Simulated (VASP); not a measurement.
Level: PW91 GGA with VASP's PBE PAW potentials (set 64), plane waves.

VASP ran on this input.

### POSCAR
```
Li2Se
1
    0.0000000000     3.0000000000     3.0000000000
    3.0000000000     0.0000000000     3.0000000000
    3.0000000000     3.0000000000     0.0000000000
Li Se
2 1
Direct
  0.2500000000   0.2500000000   0.2500000000
  0.7500000000   0.7500000000   0.7500000000
  0.0000000000   0.0000000000   0.0000000000
```

KPOINTS:
```
Automatic mesh
0
Gamma
6 6 6
0 0 0
```

**INCAR**
```
SYSTEM = Li2Se
PREC = Accurate
ENCUT = 520
EDIFF = 1E-6
NELM = 100
ALGO = Normal
LREAL = .FALSE.
LASPH = .TRUE.
ISMEAR = 0
SIGMA = 0.05
GGA = 91
LMAXMIX = 4
LWAVE = .FALSE.
LCHARG = .FALSE.
IBRION = 2
ISIF = 3
NSW = 60
EDIFFG = -0.02
```

POTCAR, in this order: Li_sv Se (PBE.64 set). Program: vasp_std.

Task: What will the output report for the number of irreducible k-points (NKPTS), largest plane-wave count, number of space-group operations, FFT grid (NGX, NGY, NGZ)?

Result: 
- number of irreducible k-points (NKPTS): 16
- largest plane-wave count: 1464
- number of space-group operations: 48
- FFT grid (NGX, NGY, NGZ): 32 × 32 × 32

The compound is Li2Se in the antifluorite structure. This run relaxes it. Symmetry was kept, so distortions that lower it aren't found.
